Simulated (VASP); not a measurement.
# Mg16SeS15 (P1) in VASP: single point with PBEsol

Aim: the single point of Mg16SeS15 with PBEsol.

Everything below comes from runs of VASP 6.6.1. Logs are shortened: lines on timing, memory, paths and dates and some standing lists are left out, and cuts for length are marked.

## Step 1: The cell of the first run

The typed cell holds 64 atoms: a = 10.401 Å, b = 10.401 Å, c = 10.401 Å, α = 90.00°, β = 90.00°, γ = 90.00°.

## Step 2: Single point, PBEsol

File INCAR:

```
SYSTEM = Mg16SeS15
PREC = Accurate ; ENCUT = 520
EDIFF = 1E-6 ; ISMEAR = -1
SIGMA = 0.05 ; LREAL = Auto
LASPH = .TRUE. ; NELM = 60
ALGO = Normal ; ISIF = 2
LWAVE = .FALSE. ; LCHARG = .FALSE.
GGA = PS ; NBANDS = 166
ISYM = 0
```

File KPOINTS:

```
Automatic mesh
0
Gamma
  1 1 1
  0.25 0.25 0.25
```

File POSCAR:

```
Mg16SeS15
1.0
   10.4012916713      0.0000000000      0.0000000000
    0.0000000000     10.4012916713      0.0000000000
    0.0000000000      0.0000000000     10.4012916713
S Se Mg
30 2 32
Direct
    0.2495150000      0.9999490000      0.9998390000
    0.2487870000      0.0005970000      0.4999620000
    0.2490450000      0.4997980000      0.9993260000
    0.2479730000      0.4989770000      0.5008370000
    0.7497740000      0.9998040000      0.9998040000
    0.7504600000      0.0004120000      0.4999690000
    0.7506560000      0.4997030000      0.9991910000
    0.7514160000      0.4987860000      0.5007420000
    0.9997490000      0.2497330000      0.9998660000
    0.9998400000      0.2497400000      0.5000930000
    0.9997620000      0.7499150000      0.9998080000
    0.9996330000      0.7497790000      0.5000570000
    0.4998680000      0.2491430000      0.9993630000
    0.4997520000      0.2489300000      0.5008000000
    0.4997620000      0.7507180000      0.9992060000
    0.9997670000      0.9998750000      0.2499250000
    0.9997440000      0.9998940000      0.7500070000
    0.9997260000      0.4997660000      0.2498150000
    0.9997210000      0.4996870000      0.7500580000
    0.4997410000      0.0005470000      0.2491280000
    0.4996830000      0.0005420000      0.7506920000
    0.4997060000      0.4989880000      0.7506140000
    0.2489990000      0.2491120000      0.2498850000
    0.2497280000      0.2499040000      0.7500380000
    0.2480060000      0.7506820000      0.2490100000
    0.2488660000      0.7499230000      0.7507720000
    0.7507110000      0.2488720000      0.2498640000
    0.7498210000      0.2497830000      0.7498990000
    0.7514210000      0.7505500000      0.2490000000
    0.7504400000      0.7498010000      0.7505810000
    0.4995610000      0.7501790000      0.5003410000
    0.4997680000      0.4993710000      0.2495250000
    0.9996140000      0.0000250000      0.9998240000
    0.9996020000      0.0009150000      0.4999550000
    0.9999040000      0.4997440000      0.9987820000
    0.9996760000      0.4985160000      0.5009970000
    0.4996690000      0.0010790000      0.9987350000
    0.4995980000      0.0048670000      0.5010760000
    0.4998370000      0.4986850000      0.9947380000
    0.4996630000      0.4941800000      0.5054550000
    0.2496090000      0.2498210000      0.0000450000
    0.2486290000      0.2497610000      0.4999910000
    0.2486440000      0.7499000000      0.9998860000
    0.2443510000      0.7498340000      0.4998600000
    0.7500370000      0.2497730000      0.9998100000
    0.7509770000      0.2495150000      0.4998830000
    0.7509420000      0.7496690000      0.9997550000
    0.7547700000      0.7495280000      0.4997510000
    0.2485770000      0.9998360000      0.2498810000
    0.2495110000      0.9999060000      0.7498970000
    0.2445620000      0.4998750000      0.2501860000
    0.2484720000      0.4999760000      0.7500570000
    0.7508130000      0.9996790000      0.2498730000
    0.7499760000      0.9998430000      0.7499040000
    0.7549210000      0.4995900000      0.2500450000
    0.7508670000      0.4998210000      0.7498910000
    0.9998320000      0.2487140000      0.2497500000
    0.9997940000      0.2496370000      0.7501530000
    0.9996990000      0.7509640000      0.2486950000
    0.9995770000      0.7499580000      0.7510250000
    0.4998270000      0.2446680000      0.2488520000
    0.4996930000      0.2486500000      0.7512550000
    0.4997750000      0.7552790000      0.2443560000
    0.4995820000      0.7510430000      0.7551010000
```

Potentials or basis: VASP PAW PBE potentials, release 64 (S, Se, Mg).

On the command line:

```bash
$ cat potpaw_PBE.64/S/POTCAR potpaw_PBE.64/Se/POTCAR potpaw_PBE.64/Mg/POTCAR > POTCAR
$ mpirun -np 1 vasp_std > vasp.out
```

OUTCAR:

```text
SYSTEM = Mg16SeS15
   PREC = Accurate
   ENCUT = 520
   EDIFF = 1E-6
   ISMEAR = -1
   LREAL = Auto
   LASPH = .TRUE.
   NELM = 60
   ISIF = 2
   GGA = PS
   ISYM = 0

 ion  position               nearest neighbor table
   1  0.250  1.000  1.000-  41 2.60  33 2.60  50 2.60  49 2.60  43 2.60  37 2.60
   2  0.249  0.001  0.500-  42 2.59  34 2.59  50 2.60  49 2.60  44 2.61  38 2.61
   3  0.249  0.500  0.999-  35 2.59  52 2.59  41 2.60  43 2.60  39 2.61  51 2.61
   4  0.248  0.499  0.501-  36 2.58  42 2.59  52 2.59  51 2.61  44 2.61  40 2.62
   5  0.750  1.000  1.000-  33 2.60  54 2.60  45 2.60  53 2.60  37 2.60  47 2.60
   6  0.750  0.000  0.500-  46 2.59  34 2.59  54 2.60  53 2.60  38 2.61  48 2.61
[... 71 lines left out ...]
  58  1.000  0.250  0.750-   9 2.60  17 2.60  24 2.60  28 2.60  19 2.60  10 2.60
  59  1.000  0.751  0.249-  29 2.58  25 2.58  11 2.59  16 2.59  18 2.61  12 2.61  44 3.65  51 3.65
                            48 3.65  55 3.65
  60  1.000  0.750  0.751-  11 2.59  30 2.59  26 2.59  17 2.60  19 2.60  12 2.61  44 3.65  48 3.65

  61  0.500  0.245  0.249-  20 2.54  13 2.60  23 2.61  27 2.61  14 2.62  32 2.65  38 3.62  37 3.63
                            53 3.65  49 3.65
  62  0.500  0.249  0.751-  13 2.58  21 2.58  24 2.60  28 2.60  22 2.60  14 2.61  40 3.61  39 3.63
                            38 3.63  37 3.64
  63  0.500  0.755  0.244-  15 2.55  20 2.55  29 2.62  25 2.62  32 2.66  31 2.66  37 3.61  53 3.64
                            43 3.65  49 3.65  47 3.65
  64  0.500  0.751  0.755-  15 2.54  21 2.60  26 2.61  30 2.61  22 2.62  31 2.65  39 3.62  37 3.63
                            43 3.65  47 3.65

IMPORTANT INFORMATION: All symmetrisations will be switched off!
NOSYMM: (Re-)initialisation of all symmetry stuff for point group C_1.

----------------------------------------------------------------------------------------

                                     Primitive cell

  volume of cell :    1125.2832

  direct lattice vectors                    reciprocal lattice vectors
    10.401291671  0.000000000  0.000000000     0.096141905  0.000000000  0.000000000
     0.000000000 10.401291671  0.000000000     0.000000000  0.096141905  0.000000000
     0.000000000  0.000000000 10.401291671     0.000000000  0.000000000  0.096141905

  length of vectors
    10.401291671 10.401291671 10.401291671     0.096141905  0.096141905  0.096141905

  position of ions in fractional coordinates (direct lattice)
     0.249515000  0.999949000  0.999839000
     0.248787000  0.000597000  0.499962000
     0.249045000  0.499798000  0.999326000
     0.247973000  0.498977000  0.500837000
     0.749774000  0.999804000  0.999804000
     0.750460000  0.000412000  0.499969000
[... 56 lines left out ...]
     0.499775000  0.755279000  0.244356000
     0.499582000  0.751043000  0.755101000

  ion indices of the primitive-cell ions
   primitive index   ion index
                 1           1
                 2           2
                 3           3
                 4           4
                 5           5
                 6           6
[... 56 lines left out ...]
                63          63
                64          64

----------------------------------------------------------------------------------------

 KPOINTS: Automatic mesh

Automatic generation of k-mesh.
 Grid dimensions read from file:
 generate k-points for:    1    1    1

 Generating k-lattice:

  Cartesian coordinates                     Fractional coordinates (reciprocal lattice)
     0.096141905  0.000000000  0.000000000     1.000000000  0.000000000  0.000000000
     0.000000000  0.096141905  0.000000000     0.000000000  1.000000000  0.000000000
     0.000000000  0.000000000  0.096141905     0.000000000  0.000000000  1.000000000

  Length of vectors
     0.096141905  0.096141905  0.096141905

  Shift w.r.t. Gamma in fractional coordinates (k-lattice)
     0.250000000  0.250000000  0.250000000

 Subroutine IBZKPT returns following result:
 ===========================================

 Found      4 irreducible k-points:

 Following reciprocal coordinates:
            Coordinates               Weight
  0.250000  0.250000  0.250000      2.000000
 -0.250000  0.250000  0.250000      2.000000
 -0.250000 -0.250000  0.250000      2.000000
  0.250000 -0.250000  0.250000      2.000000
   k-points           NKPTS =      4   k-points in BZ     NKDIM =      4   number of bands    NBANDS=    166
   number of dos      NEDOS =    301   number of ions     NIONS =     64
   total plane-waves  NPLWV = 512000
   dimension x,y,z NGX =    80 NGY =   80 NGZ =   80
   dimension x,y,z NGXF=   160 NGYF=  160 NGZF=  160
   ions per type =              30   2  32
   NGX,Y,Z   is equivalent  to a cutoff of  12.79, 12.79, 12.79 a.u.
   NGXF,Y,Z  is equivalent  to a cutoff of  25.57, 25.57, 25.57 a.u.
 SYSTEM =  Mg16SeS15
   PREC   = accura    normal or accurate (medium, high low for compatibility)
   ISTART =      0    job   : 0-new  1-cont  2-samecut
   ICHARG =      2    charge: 1-file 2-atom 10-const
   ISPIN  =      1    spin polarized calculation?
   LNONCOLLINEAR =      F non collinear calculations
   LSORBIT =      F    spin-orbit coupling
   LASPH  =      T    aspherical Exc in radial PAW
   ENCUT  =  520.0 eV  38.22 Ry    6.18 a.u.  19.34 19.34 19.34*2*pi/ulx,y,z
   NELM   =     60;   NELMIN=  2; NELMDL= -5     # of ELM steps
   EDIFF  = 0.1E-05   stopping-criterion for ELM
   LREAL  =      T    real-space projection
   EDIFFG = 0.1E-04   stopping-criterion for IOM
   NSW    =      0    number of steps for IOM
   IBRION =     -1    ionic relax: 0-MD 1-quasi-New 2-CG
   NFREE  =      0    steps in history (QN), initial steepest desc. (CG)
   ISIF   =      2    stress and relaxation
   ISYM   =      0    0-nonsym 1-usesym 2-fastsym
   POTIM  = 0.5000    time-step for ionic-motion
   TEBEG  =    0.0;   TEEND  =   0.0 temperature during run
   PSTRESS=    0.0 pullay stress
   NELECT =     256.0000    total number of electrons
   NUPDOWN=      -1.0000    fix difference up-down
   EMIN   =  10.00;   EMAX   =-10.00  energy-range for DOS
   EFERMI =   0.00;   METHOD = LEGACY
   ISMEAR =    -1;   SIGMA  =   0.05  broadening in eV -4-tet -1-fermi 0-gaus
   EFERMI_NEDOS =   21; number of points for ismear=-14 and -15
   IALGO  =     38    algorithm
   IMIX   =      4    mixing-type and parameters
     AMIX     =   0.40;   BMIX     =  1.00
     AMIX_MAG =   1.60;   BMIX_MAG =  1.00
  volume/ion in A,a.u.               =      17.58       118.65
  Fermi-wavevector in a.u.,A,eV,Ry     =   0.999388  1.888570 13.589183  0.998777
  Thomas-Fermi vector in A             =   2.131675
   LORBIT       =      0    0 simple, 1 ext, 2 COOP (PROOUT), +10 PAW based schemes
   GGA     = PS    functional components
   LHFCALC =     F    Hartree Fock is set to
   AEXX    =    0.0000 exact exchange contribution
   IVDW    =     0    specifies the selected vdW correction
   LEPSILON=     F    determine dielectric tensor
   LRPA    =     F    only Hartree local field effects (RPA)
 non-spin polarized calculation
  energy-cutoff  :      520.00
  volume of cell :     1125.28
 maximum number of plane-waves:     30298
 NGX is ok and might be reduce to    80
   NGX = 39   NGY = 39   NGZ = 39

 number of electron     256.0000026 magnetization

 Free energy of the ion-electron system (eV)
  ---------------------------------------------------
  ext. energy  EPLUGINS =         0.00000000
  ---------------------------------------------------
  free energy    TOTEN  =      -288.27225622 eV

  energy without entropy =     -288.27225622  energy(sigma->0) =     -288.27225622

 E-fermi :   4.9163     XC(G=0):  -9.8661

 val. band max:        3.6937878212   @ k =   0.2500  -0.2500   0.2500
 cond. band min:       6.9738196612   @ k =   0.2500  -0.2500   0.2500
 fundamental gap:      3.2800318400
 Fermi energy:         4.9163343306

 k-point     1 :       0.2500    0.2500    0.2500
  band No.  band energies     occupation
      1      -8.8793      2.00000
      2      -8.5082      2.00000
      3      -8.4965      2.00000
      4      -8.4942      2.00000
      5      -8.1887      2.00000
      6      -8.1790      2.00000
[... 132 lines left out ...]
    139       8.3333      0.00000
    140       8.3363      0.00000

 k-point     2 :      -0.2500    0.2500    0.2500
  band No.  band energies     occupation
      1      -8.8793      2.00000
      2      -8.5083      2.00000
      3      -8.4963      2.00000
      4      -8.4942      2.00000
      5      -8.1888      2.00000
      6      -8.1789      2.00000
[... 132 lines left out ...]
    139       8.3336      0.00000
    140       8.3363      0.00000

 k-point     3 :      -0.2500   -0.2500    0.2500
  band No.  band energies     occupation
      1      -8.8793      2.00000
      2      -8.5051      2.00000
      3      -8.4994      2.00000
      4      -8.4944      2.00000
      5      -8.1860      2.00000
      6      -8.1809      2.00000
[... 132 lines left out ...]
    139       8.3277      0.00000
    140       8.3384      0.00000

 k-point     4 :       0.2500   -0.2500    0.2500
  band No.  band energies     occupation
      1      -8.8793      2.00000
      2      -8.5052      2.00000
      3      -8.4994      2.00000
      4      -8.4943      2.00000
      5      -8.1861      2.00000
      6      -8.1809      2.00000
[... 132 lines left out ...]
    139       8.3278      0.00000
    140       8.3383      0.00000
 [bands above 140 left out]

------------------------ aborting loop because EDIFF is reached ----------------------------------------

  FORCE on cell =-STRESS in cart. coord.  units (eV):
  Direction    XX          YY          ZZ          XY          YZ          ZX
  --------------------------------------------------------------------------------------
  -------------------------------------------------------------------------------------
  Total       -1.6279619     -1.6232479     -1.6259114     -0.0008657     -0.0221182     -0.0008155
  in kB       -2.3178909     -2.3111791     -2.3149714     -0.0012326     -0.0314919     -0.0011611
  external PRESSURE =      -2.3146805 kB  Pullay stress =       0.0000000 kB

 VOLUME and BASIS-vectors are now :
 -----------------------------------------------------------------------------
  energy-cutoff  :      520.00
  volume of cell :     1125.28
      direct lattice vectors                 reciprocal lattice vectors
    10.401291671  0.000000000  0.000000000     0.096141905  0.000000000  0.000000000
     0.000000000 10.401291671  0.000000000     0.000000000  0.096141905  0.000000000
     0.000000000  0.000000000 10.401291671     0.000000000  0.000000000  0.096141905

 POSITION                                       TOTAL-FORCE (eV/Angst)
 -----------------------------------------------------------------------------------
      2.59528     10.40076     10.39962         0.009246     -0.000442      0.001675
      2.58771      0.00621      5.20025         0.003660     -0.001097      0.000415
      2.59039      5.19854     10.39428        -0.003064     -0.000259     -0.005723
      2.57924      5.19001      5.20935         0.008004      0.003010     -0.003079
      7.79862     10.39925     10.39925         0.000452      0.000328      0.001150
      7.80575      0.00429      5.20032        -0.001029     -0.000418     -0.000694
[... 56 lines left out ...]
      5.19831      7.85588      2.54162        -0.002140      0.011703     -0.007841
      5.19630      7.81182      7.85403         0.003537      0.000814      0.002190
 -----------------------------------------------------------------------------------
    total drift:                               -0.007214     -0.010004     -0.005044

  FREE ENERGIE OF THE ION-ELECTRON SYSTEM (eV)
  ---------------------------------------------------
  free  energy   TOTEN  =      -288.2722562209 eV

  energy  without entropy=     -288.2722562209  energy(sigma->0) =     -288.27225622
```

Wall time 20 min (1 thread of Intel Xeon Platinum 8375C at 2.90GHz (Ice Lake), shared host); peak memory 1.2 GiB.

Results:

| Item | Value |
| --- | --- |
| Free energy | -288.2723 eV |
| Pressure | -0.2 GPa |
| Largest force | 0.018 eV/Å |
| Band gap on the k mesh | 3.28 eV |

Forces in eV/Å, atoms in the order of the input:
```
S    0.009  0.000  0.002
S    0.004 -0.001  0.000
S   -0.003  0.000 -0.006
S    0.008  0.003 -0.003
S    0.000  0.000  0.001
S   -0.001  0.000 -0.001
S   -0.004  0.001 -0.003
S   -0.007  0.004 -0.003
S    0.002  0.003  0.002
S   -0.005 -0.006 -0.006
S   -0.002 -0.001 -0.002
S    0.000  0.002 -0.005
S   -0.002 -0.005 -0.008
S   -0.001  0.003 -0.003
S   -0.001 -0.005 -0.004
S   -0.004  0.001 -0.003
S   -0.003 -0.003 -0.004
S    0.001 -0.001  0.003
S   -0.001  0.005 -0.001
S   -0.003  0.001 -0.002
S    0.001  0.003  0.001
S    0.000  0.003  0.007
S   -0.002 -0.004  0.003
S   -0.002 -0.006  0.002
S    0.007 -0.003  0.007
S   -0.001 -0.001 -0.005
S   -0.005  0.002  0.001
S   -0.002 -0.004  0.003
S   -0.005 -0.001  0.003
S    0.000  0.001  0.002
Se  -0.005  0.005  0.009
Se  -0.001 -0.015 -0.011
Mg   0.003  0.000 -0.003
Mg   0.002 -0.002  0.008
Mg  -0.003 -0.003  0.002
Mg   0.002  0.003  0.005
Mg   0.001 -0.002  0.002
Mg   0.002  0.004  0.005
Mg   0.000 -0.002 -0.002
Mg   0.001 -0.009  0.010
Mg   0.002  0.005 -0.002
Mg   0.001  0.003 -0.002
Mg  -0.001 -0.003  0.003
Mg  -0.006 -0.004 -0.001
Mg  -0.002  0.002  0.005
Mg  -0.003  0.007  0.000
Mg  -0.002  0.002  0.005
Mg   0.012  0.002  0.000
Mg   0.002  0.000  0.003
Mg   0.001 -0.001  0.000
Mg  -0.010  0.003 -0.003
Mg   0.005 -0.002 -0.001
Mg   0.002  0.001  0.002
Mg  -0.003 -0.003 -0.002
Mg   0.011  0.007 -0.002
Mg  -0.001  0.000  0.002
Mg   0.000  0.000  0.001
Mg   0.000  0.000  0.000
Mg   0.001  0.001  0.002
Mg   0.004  0.002  0.000
Mg   0.001 -0.005 -0.002
Mg   0.003  0.000 -0.003
Mg  -0.002  0.012 -0.008
Mg   0.004  0.001  0.002
```

Levels at points of the mesh, in eV from the valence-band top:
| k point | band 125 | band 126 | band 127 | band 128 | band 129 | band 130 | band 131 | band 132 |
| --- | --- | --- | --- | --- | --- | --- | --- | --- |
| (0.25, 0.25, 0.25) | -0.26 | -0.26 | -0.05 | -0.03 | 3.28 | 3.29 | 3.30 | 4.39 |

Caveat: the PAW data sets were made with another functional, which shifts forces and pressure a little; a shifted mesh leaves out Γ, where band edges can lie. A k mesh can miss the band edges.
